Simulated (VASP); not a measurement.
Input:

```
P
1.0
    1.64744    -5.45600     0.00000
    1.64744     5.45600     0.00000
    0.00000     0.00000     4.50802
P
4
Direct
  0.09583   0.90417   0.91209
  0.40417   0.59583   0.41209
  0.59583   0.40417   0.58791
  0.90417   0.09583   0.08791
```

Computed with SCAN meta-GGA, VASP's PBE PAW potentials (set 64) (plane waves; VASP 6.6.1). Settings: 520 eV cut-off, 8×8×6 Γ-centred mesh, tetrahedra with Blöchl corrections, potentials P.

Question: Tabulate the total density of states (states/eV per cell) against energy (eV; zero at the valence-band maximum or, without a gap, the Fermi level).

Answer: 
| E (eV) | DOS (states/eV) |
|---|---|
| -9.90 | 1.04 |
| -9.59 | 0.88 |
| -9.18 | 0.70 |
| -8.87 | 0.63 |
| -8.46 | 0.54 |
| -8.15 | 0.49 |
| -7.84 | 0.45 |
| -7.43 | 0.46 |
| -7.12 | 0.63 |
| -6.81 | 1.12 |
| -6.39 | 2.23 |
| -6.08 | 2.80 |
| -5.67 | 1.35 |
| -5.36 | 1.51 |
| -5.05 | 1.38 |
| -4.64 | 2.01 |
| -4.33 | 3.42 |
| -3.92 | 2.68 |
| -3.61 | 2.31 |
| -3.30 | 1.37 |
| -2.88 | 0.96 |
| -2.57 | 1.95 |
| -2.27 | 2.36 |
| -1.85 | 3.88 |
| -1.54 | 1.71 |
| -1.13 | 0.70 |
| -0.82 | 0.27 |
| -0.51 | 0.12 |
| -0.10 | 0.01 |
| 0.21 | 0.00 |
| 0.63 | 0.12 |
| 0.93 | 1.48 |
| 1.24 | 1.69 |
| 1.66 | 2.22 |
| 1.97 | 2.96 |
| 2.28 | 3.75 |
| 2.69 | 3.70 |
| 3.00 | 2.69 |
| 3.41 | 2.75 |
| 3.72 | 1.34 |
Within 2 eV below the valence-band maximum the largest weight inside VASP's projection spheres is P p.

The compound is P in the black structure. It was relaxed first, which changed the volume by +7 %.
